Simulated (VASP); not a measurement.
Computed with HSE06 screened hybrid, VASP's PBE PAW potentials (set 64) (plane waves; VASP).

Input for VASP

POSCAR:
```
GaIn31P32
1
   11.9995217336     0.0000000000     0.0000000000
    0.0000000000    11.9995217336     0.0000000000
    0.0000000000     0.0000000000    11.9995217336
In P Ga
31 32 1
Direct
  0.5000010008   0.0003290672   0.0000742790
  0.7500064173   0.2497676301   0.0003019163
  0.7499541617   0.9998660149   0.2502221730
  0.9999740692   0.9999349383   0.9999557028
  0.2502763573   0.2501869041   0.0003353966
  0.4998678538   0.4998106621   0.0002356257
  0.7498688464   0.7499447667   0.9999991778
  0.2502567762   0.0003917814   0.2502498809
  0.5005481808   0.2525246226   0.2524991122
  0.7478736005   0.4999176900   0.2523916428
  0.4999125064   0.0000733116   0.4998878548
  0.7478180508   0.2522755983   0.4998569778
  0.7498724398   0.9999700730   0.7499247998
  0.9998358235   0.4999567292   0.0003007057
  0.2498406228   0.7501445579   0.0002874136
  0.0002372438   0.2502012168   0.2502035519
  0.2523735976   0.5004593711   0.2523441549
  0.4998069612   0.7479399861   0.2521703425
  0.9997867318   0.0001168106   0.5000472777
  0.2522611486   0.2523281912   0.5005243633
  0.7475647203   0.7475361322   0.5007043388
  0.2500428943   0.9999651578   0.7499727518
  0.4998074833   0.2521639661   0.7479275403
  0.7479766038   0.5000190761   0.7481281450
  0.9999510047   0.7500198169   0.2501465002
  0.0000532726   0.4999245563   0.4998359538
  0.2521263908   0.7479284589   0.4996812120
  0.0001311167   0.2498702461   0.7500020276
  0.2518550110   0.5001252400   0.7481825567
  0.5001541832   0.7478766730   0.7480307209
  0.9998907826   0.7501276387   0.7498290892
  0.6246566098   0.1260496798   0.1263371965
  0.8738580610   0.3752943091   0.1263159728
  0.8738930707   0.1262229231   0.3753273230
  0.1249708613   0.1249929286   0.1249896293
  0.3751702749   0.3750811948   0.1256552099
  0.6249486347   0.6249133350   0.1252059479
  0.8750013000   0.8750405948   0.1249741251
  0.3752615499   0.1256520804   0.3752171700
  0.6177445195   0.3825723243   0.3826533003
  0.8747548671   0.6251784870   0.3753595680
  0.6248946329   0.1251823272   0.6249378808
  0.8750204592   0.3750068293   0.6250735223
  0.8750129538   0.1249099547   0.8750446225
  0.1260071488   0.6246525287   0.1262247280
  0.3753497511   0.8741189638   0.1261886978
  0.1255431328   0.3751571088   0.3751097310
  0.3823202158   0.6179962676   0.3823303932
  0.6250887760   0.8746751907   0.3753908005
  0.1261006330   0.1259735645   0.6246787376
  0.3819402453   0.3823454235   0.6183146688
  0.6177269096   0.6175823449   0.6183545219
  0.8738247720   0.8740173167   0.6246944347
  0.3752555178   0.1261434484   0.8739503545
  0.6250139563   0.3748325292   0.8752357379
  0.8740387163   0.6247666764   0.8740243827
  0.1260859895   0.8741377083   0.3753269420
  0.1250131187   0.6251327954   0.6247995945
  0.3750577218   0.8748791058   0.6249665039
  0.1260167283   0.3752531990   0.8741464605
  0.3749621264   0.6250945384   0.8752762827
  0.6246431809   0.8740726226   0.8740292763
  0.1249391381   0.8750513463   0.8750160114
  0.4998105731   0.5000844678   0.5005020864
```

KPOINTS:
```
K-points
0
Gamma
 1 1 1
0 0 0
```

### INCAR
```
ISIF  =  0
LASPH  =  .TRUE.
PREC  =  Normal
LREAL  =  Auto   # projection in real space or not
LORBIT  =  10
LWAVE  =  .FALSE.
LMAXMIX  =  4   # l cut-off of mixed one-centre charges
ENCUT  =  400   # plane-wave cut-off (eV)
LCHARG  =  .FALSE.
ALGO  =  Normal   # blocked Davidson
NELMIN  =  4
NELECT  =  255.0
AEXX  =  0.25
ISPIN  =  2
NELM  =  50   # most electronic steps
EDIFF  =  1E-5   # SCF stop (eV)
HFSCREEN  =  0.2
MAGMOM  =  64*0.0156
NUPDOWN  =  1
PRECFOCK  =  Fast
LHFCALC  =  .TRUE.
SYSTEM  =  GaIn31P32
ISYM  =  0
GGA  =  PE   # PBE
SIGMA  =  0.05
ISMEAR  =  0   # Gaussian
```

POTCAR, in this order: In P Ga (PBE.64 set). Program: vasp_gam. Read from the step before: WAVECAR.

The run wrote:

File OUTCAR:
```
 ion  position               nearest neighbor table
   1  0.500  0.000  0.000-  32 2.61  54 2.61  62 2.61  46 2.61
   2  0.750  0.250  0.000-  32 2.60  44 2.60  55 2.60  33 2.60
   3  0.750  1.000  0.250-  38 2.60  49 2.60  32 2.60  34 2.60
   4  1.000  1.000  1.000-  63 2.60  44 2.60  38 2.60  35 2.60
   5  0.250  0.250  0.000-  36 2.60  35 2.60  54 2.60  60 2.60
   6  0.500  0.500  0.000-  36 2.60  55 2.60  61 2.60  37 2.60
   7  0.750  0.750  1.000-  37 2.60  38 2.60  56 2.60  62 2.60
   8  0.250  0.000  0.250-  35 2.60  39 2.60  46 2.60  57 2.60
   9  0.501  0.253  0.252-  36 2.60  39 2.60  32 2.61  40 2.62
  10  0.748  0.500  0.252-  41 2.60  37 2.60  33 2.61  40 2.62
  11  0.500  0.000  0.500-  39 2.60  49 2.60  59 2.60  42 2.60
  12  0.748  0.252  0.500-  42 2.60  43 2.60  34 2.61  40 2.62
  13  0.750  1.000  0.750-  53 2.60  42 2.60  44 2.60  62 2.60
  14  1.000  0.500  0.000-  33 2.61  45 2.61  56 2.61  60 2.61
  15  0.250  0.750  0.000-  63 2.60  61 2.60  45 2.60  46 2.60
  16  0.000  0.250  0.250-  35 2.60  47 2.60  33 2.60  34 2.60
  17  0.252  0.500  0.252-  36 2.60  47 2.60  45 2.61  48 2.62
  18  0.500  0.748  0.252-  37 2.60  49 2.60  46 2.61  48 2.62
  19  1.000  0.000  0.500-  53 2.61  34 2.61  50 2.61  57 2.61
  20  0.252  0.252  0.501-  47 2.60  39 2.60  50 2.61  51 2.62
  21  0.748  0.748  0.501-  41 2.60  49 2.60  53 2.61  52 2.62
  22  0.250  1.000  0.750-  63 2.60  59 2.60  50 2.60  54 2.60
  23  0.500  0.252  0.748-  42 2.60  55 2.60  54 2.61  51 2.62
  24  0.748  0.500  0.748-  43 2.60  55 2.60  56 2.61  52 2.62
  25  1.000  0.750  0.250-  38 2.60  41 2.60  45 2.60  57 2.60
  26  0.000  0.500  0.500-  47 2.60  41 2.60  58 2.60  43 2.60
  27  0.252  0.748  0.500-  58 2.60  59 2.60  57 2.61  48 2.62
  28  0.000  0.250  0.750-  44 2.60  43 2.60  50 2.60  60 2.60
  29  0.252  0.500  0.748-  61 2.60  58 2.60  60 2.61  51 2.62
  30  0.500  0.748  0.748-  59 2.60  61 2.60  62 2.61  52 2.62
  31  1.000  0.750  0.750-  53 2.60  58 2.60  63 2.60  56 2.60
  32  0.625  0.126  0.126-   2 2.60   3 2.60   1 2.61   9 2.61
  33  0.874  0.375  0.126-  16 2.60   2 2.60  14 2.61  10 2.61
  34  0.874  0.126  0.375-   3 2.60  16 2.60  12 2.61  19 2.61
  35  0.125  0.125  0.125-   4 2.60   8 2.60   5 2.60  16 2.60
  36  0.375  0.375  0.126-   9 2.60   6 2.60  17 2.60   5 2.60
  37  0.625  0.625  0.125-  10 2.60   6 2.60   7 2.60  18 2.60
  38  0.875  0.875  0.125-   4 2.60   3 2.60  25 2.60   7 2.60
  39  0.375  0.126  0.375-  11 2.60   9 2.60  20 2.60   8 2.60
...
```

### OSZICAR
```
       N       E                     dE             d eps       ncg     rms          rms(c)
DAV:   1    -0.318648431635E+03   -0.31865E+03   -0.15155E+01   640   0.727E+00    0.125E+01
DAV:   2    -0.318801861756E+03   -0.15343E+00   -0.71740E-01   768   0.135E+00    0.856E+00
DAV:   3    -0.318768759178E+03    0.33103E-01   -0.24933E-02   744   0.279E-01    0.500E+00
DAV:   4    -0.318753471641E+03    0.15288E-01   -0.92862E-03   720   0.149E-01    0.277E+00
DAV:   5    -0.318751098179E+03    0.23735E-02   -0.48319E-03   728   0.107E-01    0.149E+00
DAV:   6    -0.318757759847E+03   -0.66617E-02   -0.47051E-03   696   0.119E-01    0.826E-01
DAV:   7    -0.318766360788E+03   -0.86009E-02   -0.75410E-03   704   0.151E-01    0.458E-01
DAV:   8    -0.318767616202E+03   -0.12554E-02   -0.46679E-03   768   0.116E-01    0.242E-01
DAV:   9    -0.318767315421E+03    0.30078E-03   -0.11929E-03   808   0.588E-02    0.124E-01
DAV:  10    -0.318767194917E+03    0.12050E-03   -0.27154E-04   768   0.284E-02    0.619E-02
DAV:  11    -0.318767162792E+03    0.32125E-04   -0.75917E-05   664   0.156E-02    0.298E-02
DAV:  12    -0.318767155770E+03    0.70222E-05   -0.17061E-05   432   0.836E-03
   1 F= -.31876716E+03 E0= -.31876650E+03  d E =-.131658E-02  mag=     1.0000
```

### OUTCAR
```
------------------------ aborting loop because EDIFF is reached ----------------------------------------
  volume of cell :     1727.79
      direct lattice vectors                 reciprocal lattice vectors
    11.999521734  0.000000000  0.000000000     0.083336655  0.000000000  0.000000000
     0.000000000 11.999521734  0.000000000     0.000000000  0.083336655  0.000000000
     0.000000000  0.000000000 11.999521734     0.000000000  0.000000000  0.083336655
  FREE ENERGIE OF THE ION-ELECTRON SYSTEM (eV)
  ---------------------------------------------------
  free  energy   TOTEN  =      -318.7671557700 eV

  energy  without entropy=     -318.7658391857  energy(sigma->0) =     -318.76649748

  exchange ACFDT corr.  =         0.00000000  see jH, gK, PRB 81, 115126

 total charge

# of ion       s       p       d       tot
------------------------------------------
    1        1.163   1.386   0.228   2.777
    2        1.167   1.414   0.234   2.815
    3        1.167   1.412   0.234   2.813
    4        1.168   1.418   0.235   2.821
    5        1.167   1.412   0.234   2.813
    6        1.167   1.416   0.234   2.818
    7        1.167   1.413   0.234   2.814
    8        1.167   1.412   0.233   2.812
    9        1.165   1.402   0.230   2.798
   10        1.165   1.399   0.229   2.794
   11        1.167   1.416   0.234   2.818
   12        1.165   1.400   0.230   2.795
   13        1.167   1.414   0.234   2.815
   14        1.163   1.386   0.228   2.777
   15        1.167   1.413   0.234   2.814
   16        1.167   1.412   0.234   2.813
   17        1.165   1.402   0.230   2.798
   18        1.165   1.399   0.229   2.794
   19        1.163   1.386   0.228   2.777
   20        1.165   1.401   0.230   2.797
   21        1.165   1.401   0.230   2.797
   22        1.167   1.413   0.234   2.815
   23        1.165   1.400   0.230   2.795
   24        1.165   1.399   0.230   2.794
   25        1.167   1.412   0.234   2.813
   26        1.167   1.416   0.234   2.817
   27        1.165   1.401   0.230   2.796
   28        1.167   1.413   0.234   2.814
   29        1.165   1.399   0.229   2.793
   30        1.165   1.399   0.230   2.794
   31        1.167   1.413   0.234   2.815
   32        1.019   1.478   0.000   2.497
   33        1.019   1.477   0.000   2.497
   34        1.019   1.477   0.000   2.496
   35        1.019   1.481   0.000   2.500
   36        1.019   1.482   0.000   2.501
   37        1.019   1.481   0.000   2.500
   38        1.019   1.482   0.000   2.501
   39        1.019   1.482   0.000   2.501
   40        1.018   1.472   0.000   2.491
   41        1.019   1.481   0.000   2.501
   42        1.019   1.481   0.000   2.501
   43        1.019   1.481   0.000   2.500
   44        1.019   1.482   0.000   2.501
   45        1.019   1.478   0.000   2.497
   46        1.019   1.477   0.000   2.496
   47        1.019   1.482   0.000   2.501
   48        1.019   1.472   0.000   2.491
   49        1.019   1.481   0.000   2.501
   50        1.019   1.478   0.000   2.497
   51        1.019   1.472   0.000   2.490
   52        1.018   1.473   0.000   2.491
   53        1.019   1.478   0.000   2.497
   54        1.019   1.477   0.000   2.497
   55        1.019   1.481   0.000   2.500
   56        1.019   1.477   0.000   2.497
   57        1.019   1.477   0.000   2.496
   58        1.019   1.481   0.000   2.501
   59        1.019   1.481   0.000   2.501
   60        1.019   1.477   0.000   2.496
   61        1.019   1.481   0.000   2.500
   62        1.019   1.478   0.000   2.497
   63        1.019   1.482   0.000   2.501
   64        1.061   1.143   0.149   2.352
--------------------------------------------------
tot         69.821  92.043   7.333 169.198

 magnetization (x)

# of ion       s       p       d       tot
------------------------------------------
    1       -0.002   0.000   0.004   0.002
    2       -0.002   0.001   0.004   0.003
    3       -0.002   0.001   0.004   0.003
    4       -0.002   0.001   0.004   0.003
    5       -0.002   0.001   0.004   0.003
    6       -0.002   0.001   0.004   0.004
    7       -0.002   0.001   0.004   0.003
    8       -0.002   0.001   0.004   0.003
    9       -0.002   0.001   0.004   0.003
   10       -0.002   0.001   0.004   0.003
   11       -0.002   0.001   0.004   0.004
   12       -0.002   0.001   0.004   0.003
   13       -0.002   0.001   0.004   0.003
   14       -0.002   0.000   0.004   0.002
   15       -0.002   0.001   0.004   0.003
   16       -0.002   0.001   0.004   0.003
   17       -0.002   0.001   0.004   0.003
   18       -0.002   0.001   0.004   0.003
   19       -0.002   0.000   0.004   0.002
   20       -0.002   0.001   0.004   0.003
   21       -0.002   0.001   0.004   0.003
...
```
(Selected blocks of OUTCAR.)

The cell is charged, with a uniform compensating background. The supercell is sampled at Γ alone, which is coarse: total energies, pressure and levels can be off, energies of defects by several tenths of an eV.

The cell is a supercell with a defect, built from InP (zinc blende): Ga_In, charge +1. Ga and In have the same valence, and the missing electron leaves a hole spread over the P atoms of the whole cell (about 0.02 μB on each, almost none on Ga): a hole in the host's valence band, not a charge state localised at the defect. The cell's shape comes from a PBE relaxation.
